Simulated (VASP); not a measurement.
```yaml
crystal:
  lattice:
    - [0.00000, 2.88396, 2.88396]
    - [2.88396, 0.00000, 2.88396]
    - [2.88396, 2.88396, 0.00000]
  atoms:
    - { symbol: Hg, position: [0.00000, 0.00000, 0.00000] }
    - { symbol: S, position: [0.25000, 0.25000, 0.25000] }
```

The numbers are results of PBEsol GGA, VASP's PBE PAW potentials (set 64) (plane waves; VASP), not measurements. Numerical set-up: 520 eV cut-off, 11×11×11 Γ-centred mesh, first-order Methfessel-Paxton smearing of 0.10 eV, potentials Hg S.

### Question
Give the stress tensor in GPa (positive for a compressed cell).

### Answer

```
4.32  0.00  0.00
0.00  4.32  0.00
0.00  0.00  4.32
```
The pressure is its mean diagonal, 4.32 GPa.

The compound is HgS in the zinc blende structure, metacinnabar; cinnabar is the stable form. This cell is one point of a volume scan, at 0.94 of the reference volume.
